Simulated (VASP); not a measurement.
# TaF3 (P-1) in VASP: a series of runs

One crystal, TaF3, is run at these levels: PBE; tasks: single point, relaxation of cell and atoms.

Everything below comes from runs of VASP 6.6.1. Logs are shortened: lines on timing, memory, paths and dates and some standing lists are left out, and cuts for length are marked.

### Step 1. The structure

The typed cell holds 4 atoms: a = 4.120 Å, b = 4.120 Å, c = 4.119 Å, α = 81.96°, β = 81.93°, γ = 98.19°.

The cell was built by a generator and needn't be a form met in nature.

### Step 2. Single point, PBE

File INCAR:

```
SYSTEM = TaF3
PREC = Accurate ; ENCUT = 520
EDIFF = 1E-6 ; ISMEAR = -1
SIGMA = 0.0857 ; LREAL = .False.
LASPH = .True. ; NELM = 100
ALGO = Normal ; ISIF = 2
LWAVE = .False. ; LCHARG = .False.
GGA = PE ; NBANDS = 24
```

File KPOINTS:

```
Automatic mesh
0
Gamma
  5 5 5
  0.5 0.5 0.5
```

File POSCAR:

```
TaF3
1.0
    4.0974251459     -0.3064817865      0.2972002458
   -0.3052309180      4.0975499838      0.2957331907
    0.3070705431      0.3068063530      4.0962269136
Ta F
1 3
Direct
    1.0010663330      0.0082908809     -0.0072578612
    0.5010596048      0.0082847455     -0.0072217679
    1.0010710059      0.5082897899      0.9927539642
    0.0010980563      0.0083005836      0.4927356650
```

Potentials or basis: VASP PAW PBE potentials, release 64 (Ta_pv, F).

The run is started by

```
$ cat potpaw_PBE.64/Ta_pv/POTCAR potpaw_PBE.64/F/POTCAR > POTCAR
$ mpirun -np 1 vasp_std > vasp.out
```

OUTCAR:

```text
SYSTEM = TaF3
   PREC = Accurate
   ENCUT = 520
   EDIFF = 1E-6
   ISMEAR = -1
   LREAL = .False.
   LASPH = .True.
   NELM = 100
   ISIF = 2
   GGA = PE

 ion  position               nearest neighbor table
   1  0.001  0.008  0.993-   4 2.06   4 2.06   3 2.06   3 2.06   2 2.06   2 2.06
   2  0.501  0.008  0.993-   1 2.06   1 2.06
   3  0.001  0.508  0.993-   1 2.06   1 2.06
   4  0.001  0.008  0.493-   1 2.06   1 2.06

  LATTYP: Found a triclinic cell.
 ALAT       =     5.4014362886
 B/A-ratio  =     0.7626871028
 C/A-ratio  =     1.1515347254
 COS(alpha) =     0.0014449763
 COS(beta)  =     0.5768241474
 COS(gamma) =     0.6556589563

  Lattice vectors:

 A1 = (   3.7903546028,  -0.6132881395,  -3.7990266678)
 A2 = (   4.0974251459,  -0.3064817865,   0.2972002458)
 A3 = (  -0.0018396251,  -4.4043563368,  -4.3919601043)

Analysis of symmetry for initial positions (statically):
=====================================================================
 Subroutine PRICEL returns:
 Original cell was already a primitive cell.

 Routine SETGRP: Setting up the symmetry group for a
 triclinic supercell.

 Subroutine GETGRP returns: Found  1 space group operations
 (whereof  1 operations were pure point group operations)
 out of a pool of  2 trial point group operations.

The static configuration has the point symmetry C_1 .

Analysis of symmetry for dynamics (positions and initial velocities):
=====================================================================
 Subroutine PRICEL returns:
 Original cell was already a primitive cell.

 Routine SETGRP: Setting up the symmetry group for a
 triclinic supercell.

 Subroutine GETGRP returns: Found  1 space group operations
 (whereof  1 operations were pure point group operations)
 out of a pool of  2 trial point group operations.

The dynamic configuration has the point symmetry C_1 .

 Subroutine INISYM returns: Found  1 space group operations
 (whereof  1 operations are pure point group operations),
 and found     1 'primitive' translations

----------------------------------------------------------------------------------------

                                     Primitive cell

  volume of cell :      67.5886

  direct lattice vectors                    reciprocal lattice vectors
     4.097425146 -0.306481787  0.297200246     0.246990665  0.019842183 -0.020001642
    -0.305230918  4.097549984  0.295733191     0.019923496  0.246975278 -0.019991935
     0.307070543  0.306806353  4.096226914    -0.019358724 -0.019270390  0.247021660

  length of vectors
     4.119605794  4.119531515  4.119162219     0.248592370  0.248582805  0.248527279

  position of ions in fractional coordinates (direct lattice)
     0.001066333  0.008290881  0.992742139
     0.501059605  0.008284745  0.992778232
     0.001071006  0.508289790  0.992753964
     0.001098056  0.008300584  0.492735665

  ion indices of the primitive-cell ions
   primitive index   ion index
                 1           1
                 2           2
                 3           3
                 4           4

----------------------------------------------------------------------------------------

 KPOINTS: Automatic mesh

Automatic generation of k-mesh.
 Grid dimensions read from file:
 generate k-points for:    5    5    5

 Generating k-lattice:

  Cartesian coordinates                     Fractional coordinates (reciprocal lattice)
     0.049398133  0.003968437 -0.004000328     0.200000000  0.000000000  0.000000000
     0.003984699  0.049395056 -0.003998387    -0.000000000  0.200000000  0.000000000
    -0.003871745 -0.003854078  0.049404332     0.000000000  0.000000000  0.200000000

  Length of vectors
     0.049718474  0.049716561  0.049705456

  Shift w.r.t. Gamma in fractional coordinates (k-lattice)
     0.500000000  0.500000000  0.500000000

 Subroutine IBZKPT returns following result:
 ===========================================

 Found     63 irreducible k-points:

 Following reciprocal coordinates:
            Coordinates               Weight
  0.100000  0.100000  0.100000      2.000000
  0.300000  0.100000  0.100000      2.000000
  0.500000  0.100000  0.100000      2.000000
 -0.300000  0.100000  0.100000      2.000000
 -0.100000  0.100000  0.100000      2.000000
  0.100000  0.300000  0.100000      2.000000
[... 16 lines left out ...]
  0.500000 -0.100000  0.100000      2.000000
 -0.300000 -0.100000  0.100000      2.000000
 [... further k-points ...]
   k-points           NKPTS =     63   k-points in BZ     NKDIM =     63   number of bands    NBANDS=     24
   number of dos      NEDOS =    301   number of ions     NIONS =      4
   total plane-waves  NPLWV =  32768
   dimension x,y,z NGX =    32 NGY =   32 NGZ =   32
   dimension x,y,z NGXF=    64 NGYF=   64 NGZF=   64
   ions per type =               1   3
   NGX,Y,Z   is equivalent  to a cutoff of  12.91, 12.91, 12.91 a.u.
   NGXF,Y,Z  is equivalent  to a cutoff of  25.83, 25.83, 25.83 a.u.
 SYSTEM =  TaF3
   PREC   = accura    normal or accurate (medium, high low for compatibility)
   ISTART =      0    job   : 0-new  1-cont  2-samecut
   ICHARG =      2    charge: 1-file 2-atom 10-const
   ISPIN  =      1    spin polarized calculation?
   LNONCOLLINEAR =      F non collinear calculations
   LSORBIT =      F    spin-orbit coupling
   LASPH  =      T    aspherical Exc in radial PAW
   ENCUT  =  520.0 eV  38.22 Ry    6.18 a.u.   7.66  7.66  7.66*2*pi/ulx,y,z
   NELM   =    100;   NELMIN=  2; NELMDL= -5     # of ELM steps
   EDIFF  = 0.1E-05   stopping-criterion for ELM
   LREAL  =      F    real-space projection
   EDIFFG = 0.1E-04   stopping-criterion for IOM
   NSW    =      0    number of steps for IOM
   IBRION =     -1    ionic relax: 0-MD 1-quasi-New 2-CG
   NFREE  =      0    steps in history (QN), initial steepest desc. (CG)
   ISIF   =      2    stress and relaxation
   ISYM   =      2    0-nonsym 1-usesym 2-fastsym
   POTIM  = 0.5000    time-step for ionic-motion
   TEBEG  =    0.0;   TEEND  =   0.0 temperature during run
   PSTRESS=    0.0 pullay stress
   NELECT =      32.0000    total number of electrons
   NUPDOWN=      -1.0000    fix difference up-down
   EMIN   =  10.00;   EMAX   =-10.00  energy-range for DOS
   EFERMI =   0.00;   METHOD = LEGACY
   ISMEAR =    -1;   SIGMA  =   0.09  broadening in eV -4-tet -1-fermi 0-gaus
   EFERMI_NEDOS =   21; number of points for ismear=-14 and -15
   IALGO  =     38    algorithm
   IMIX   =      4    mixing-type and parameters
     AMIX     =   0.40;   BMIX     =  1.00
     AMIX_MAG =   1.60;   BMIX_MAG =  1.00
  volume/ion in A,a.u.               =      16.90       114.03
  Fermi-wavevector in a.u.,A,eV,Ry     =   1.275950  2.411196 22.150938  1.628048
  Thomas-Fermi vector in A             =   2.408633
   LORBIT       =      0    0 simple, 1 ext, 2 COOP (PROOUT), +10 PAW based schemes
   GGA     = PE    functional components
   LHFCALC =     F    Hartree Fock is set to
   AEXX    =    0.0000 exact exchange contribution
   IVDW    =     0    specifies the selected vdW correction
   LEPSILON=     F    determine dielectric tensor
   LRPA    =     F    only Hartree local field effects (RPA)
 non-spin polarized calculation
  energy-cutoff  :      520.00
  volume of cell :       67.59
 maximum number of plane-waves:      1833
 NGX is ok and might be reduce to    32
   NGX = 15   NGY = 15   NGZ = 15

 number of electron      31.9999990 magnetization

 Free energy of the ion-electron system (eV)
  ---------------------------------------------------
  ext. energy  EPLUGINS =         0.00000000
  ---------------------------------------------------
  free energy    TOTEN  =       -26.83856443 eV

  energy without entropy =      -26.73448712  energy(sigma->0) =      -26.78652578

 E-fermi :   3.1441     XC(G=0):  -8.5535

 val. band max:        3.1333242824   @ k =   0.5000  -0.1000   0.3000
 cond. band min:       3.1447479095   @ k =  -0.3000   0.1000   0.5000
 fundamental gap:      0.0114236271
 Fermi energy:         3.1441221877

 k-point     1 :       0.1000    0.1000    0.1000
  band No.  band energies     occupation
      1     -33.9481      2.00000
      2     -33.9480      2.00000
      3     -33.6281      2.00000
      4     -24.2303      2.00000
      5     -23.8746      2.00000
      6     -23.8711      2.00000
[... 16 lines left out ...]
     23      11.7251      0.00000
     24      11.8663      0.00000

 k-point     2 :       0.3000    0.1000    0.1000
  band No.  band energies     occupation
      1     -34.0155      2.00000
      2     -33.9467      2.00000
      3     -33.6447      2.00000
      4     -24.1343      2.00000
      5     -23.8716      2.00000
      6     -23.6127      2.00000
[... 16 lines left out ...]
     23      11.3587      0.00000
     24      12.7760      0.00000

 k-point     3 :       0.5000    0.1000    0.1000
  band No.  band energies     occupation
      1     -34.0589      2.00000
      2     -33.9459      2.00000
      3     -33.6517      2.00000
      4     -24.1106      2.00000
      5     -23.8710      2.00000
      6     -23.4071      2.00000
[... 16 lines left out ...]
     23      11.7215      0.00000
     24      12.5979      0.00000

 k-point     4 :      -0.3000    0.1000    0.1000
  band No.  band energies     occupation
      1     -34.0155      2.00000
      2     -33.9467      2.00000
      3     -33.6447      2.00000
      4     -24.1343      2.00000
      5     -23.8718      2.00000
      6     -23.6124      2.00000
[... 16 lines left out ...]
     23      11.3619      0.00000
     24      12.7873      0.00000

 k-point     5 :      -0.1000    0.1000    0.1000
  band No.  band energies     occupation
      1     -33.9483      2.00000
      2     -33.9478      2.00000
      3     -33.6281      2.00000
      4     -24.2304      2.00000
      5     -23.8783      2.00000
      6     -23.8674      2.00000
[... 451 lines left out ...]
 k-point    22 :       0.3000   -0.1000    0.1000
  band No.  band energies     occupation
      1     -34.0158      2.00000
      2     -33.9465      2.00000
      3     -33.6446      2.00000
      4     -24.1341      2.00000
      5     -23.8769      2.00000
      6     -23.6072      2.00000
[... 16 lines left out ...]
     23      11.6517      0.00000
     24      12.5669      0.00000

 k-point    23 :       0.5000   -0.1000    0.1000
  band No.  band energies     occupation
      1     -34.0590      2.00000
      2     -33.9457      2.00000
      3     -33.6519      2.00000
      4     -24.1053      2.00000
      5     -23.8766      2.00000
      6     -23.4073      2.00000
[... 16 lines left out ...]
     23      11.6862      0.00000
     24      11.8379      0.00000

 k-point    24 :      -0.3000   -0.1000    0.1000
  band No.  band energies     occupation
      1     -34.0155      2.00000
      2     -33.9466      2.00000
      3     -33.6452      2.00000
      4     -24.1239      2.00000
      5     -23.8779      2.00000
      6     -23.6180      2.00000
[... 16 lines left out ...]
     23      10.7582      0.00000
     24      11.2070      0.00000

 [... further k-points ...]
[... 5 lines left out ...]
  --------------------------------------------------------------------------------------
  -------------------------------------------------------------------------------------
  Total        0.0120405      0.0102759      0.0122105     -0.0132054      0.0199586      0.0189672
  in kB        0.2854178      0.2435895      0.2894476     -0.3130319      0.4731162      0.4496152
  external PRESSURE =       0.2728183 kB  Pullay stress =       0.0000000 kB

 VOLUME and BASIS-vectors are now :
 -----------------------------------------------------------------------------
  energy-cutoff  :      520.00
  volume of cell :       67.59
      direct lattice vectors                 reciprocal lattice vectors
     4.097425146 -0.306481787  0.297200246     0.246990665  0.019842183 -0.020001642
    -0.305230918  4.097549984  0.295733191     0.019923496  0.246975278 -0.019991935
     0.307070543  0.306806353  4.096226914    -0.019358724 -0.019270390  0.247021660

 POSITION                                       TOTAL-FORCE (eV/Angst)
 -----------------------------------------------------------------------------------
      0.30668      0.33823      4.06927         0.000762     -0.000244      0.000448
      2.35538      0.18497      4.21801         0.000212      0.000135     -0.000664
      0.15409      2.38700      4.21718        -0.000226      0.000158     -0.000216
      0.15327      0.18485      2.02114        -0.000747     -0.000049      0.000432
 -----------------------------------------------------------------------------------
    total drift:                               -0.000907      0.000923      0.000406

  FREE ENERGIE OF THE ION-ELECTRON SYSTEM (eV)
  ---------------------------------------------------
  free  energy   TOTEN  =       -26.8385644284 eV

  energy  without entropy=      -26.7344871250  energy(sigma->0) =      -26.78652578
```

It took 50 s on 1 thread of Intel Xeon Platinum 8488C (Sapphire Rapids), shared host; peak memory 0.22 GiB.

What came out:

```
Free energy            : -26.8386 eV
Pressure               : 0.0 GPa
Band gap on the k mesh : none (metal or under the smearing width)
```

The run has no spin-orbit coupling, so splittings on Ta are missing.

### Step 3. Relaxation of cell and atoms, PBE

This run uses another cell than the first one, of 14.79 Å³/atom, 0.875 times its volume.

File INCAR:

```
SYSTEM = TaF3
PREC = Accurate
ENCUT = 600
EDIFF = 1E-6
ISMEAR = -1
SIGMA = 0.0857
LREAL = .FALSE.
LASPH = .TRUE.
NELM = 100
ALGO = Normal
ISIF = 3
LWAVE = .FALSE.
LCHARG = .FALSE.
GGA = PE
IBRION = 2
NSW = 60
EDIFFG = -0.03
```

KPOINTS is that of step 2.

File POSCAR:

```
TaF3
1.0
    3.8715269300     -0.0325475500      0.0063453500
   -0.0325475500      3.8506851500      0.0011023300
    0.0063453500      0.0011023300      3.9676155700
Ta F
1 3
Direct
    0.9889930000      0.0102860000      0.0002910000
    0.5001190000      0.0050250000      0.0112410000
    0.9980050000      0.5097030000      0.9579320000
    0.0171780000      0.0081520000      0.5015460000
```

Potentials or basis: VASP PAW PBE potentials, release 64 (Ta_pv, F).

The run is started by

```
$ cat potpaw_PBE.64/Ta_pv/POTCAR potpaw_PBE.64/F/POTCAR > POTCAR
$ mpirun -np 1 vasp_std > vasp.out
```

Run time: 12 min. Hardware: 1 thread of Intel Xeon Platinum 8488C (Sapphire Rapids), shared host; peak memory 0.23 GiB.

It converged, with:

| Item | Value |
| --- | --- |
| Free energy | -26.7900 eV |
| Relaxed volume | 17.60 Å³/atom |
| Relaxed cell | a = 4.129 Å, b = 4.133 Å, c = 4.130 Å, α = 89.94°, β = 89.98°, γ = 92.51° |
| Space group after relaxing (to 0.05 Å) | Cmmm (No. 65) |
| Energy gained by relaxing | 237.0 meV/atom |
| Ionic steps | 18 |
| Pressure after relaxing | -0.1 GPa |
| Largest force after relaxing | 0.020 eV/Å |
| Band gap on the k mesh | none (metal or under the smearing width) |

Forces on the atoms (eV/Å):
```
Ta   0.016 -0.010 -0.005
F    0.015  0.008  0.011
F   -0.018 -0.003  0.004
F   -0.012  0.004 -0.010
```

Stress tensor (GPa, compression positive):
```
 0.04 -0.24  0.00
-0.24 -0.17  0.01
 0.00  0.01 -0.05
```

Step by step:
| step | energy change (eV) | largest force (eV/Å) | pressure (GPa) | volume (Å³) |
| --- | --- | --- | --- | --- |
| 1 | 0.0000 | 2.0043 | 27.07 | 59.14 |
| 2 | -0.2634 | 0.9126 | -11.31 | 83.14 |
| 3 | -0.8625 | 1.0563 | 0.45 | 70.24 |
| 4 | -0.8629 | 1.0437 | 0.80 | 70.00 |
| 5 | -0.8928 | 0.5856 | -1.55 | 71.47 |
| 6 | -0.8978 | 0.4311 | -1.02 | 71.05 |
| 7 | -0.9149 | 0.3471 | 0.07 | 70.34 |
| 8 | -0.9219 | 0.4021 | 1.49 | 69.48 |
| 9 | -0.9325 | 0.2085 | 1.13 | 69.69 |
| 10 | -0.9397 | 0.1996 | 0.57 | 70.05 |
| 11 | -0.9424 | 0.1304 | 0.04 | 70.41 |
| 12 | -0.9429 | 0.1470 | -0.35 | 70.66 |
| 13 | -0.9443 | 0.1266 | -0.22 | 70.58 |
| 14 | -0.9464 | 0.0696 | 0.11 | 70.35 |
| 15 | -0.9465 | 0.0770 | 0.20 | 70.29 |
| 16 | -0.9474 | 0.0534 | -0.01 | 70.40 |
| 17 | -0.9474 | 0.0618 | -0.02 | 70.41 |
| 18 | -0.9478 | 0.0205 | -0.06 | 70.42 |

Final structure:
```
CELL_PARAMETERS angstrom
4.12793 -0.09074 0.00068
-0.09043 4.13194 0.00219
0.00079 0.00211 4.13049
ATOMIC_POSITIONS crystal
Ta 0.00062 0.00845 0.99297
F 0.50046 0.00801 0.99218
F 0.00180 0.50850 0.99278
F 0.00141 0.00820 0.49308
```

Levels at points of the mesh, in eV from the Fermi level:
| k point | band 14 | band 15 | band 16 | band 17 | band 18 | band 19 |
| --- | --- | --- | --- | --- | --- | --- |
| (0.50, 0.50, 0.50) | -7.47 | -7.46 | 1.27 | 1.29 | 1.32 | 4.55 |

Caveat: the volume moved by over 15 % at a fixed basis, so the end points are rough.
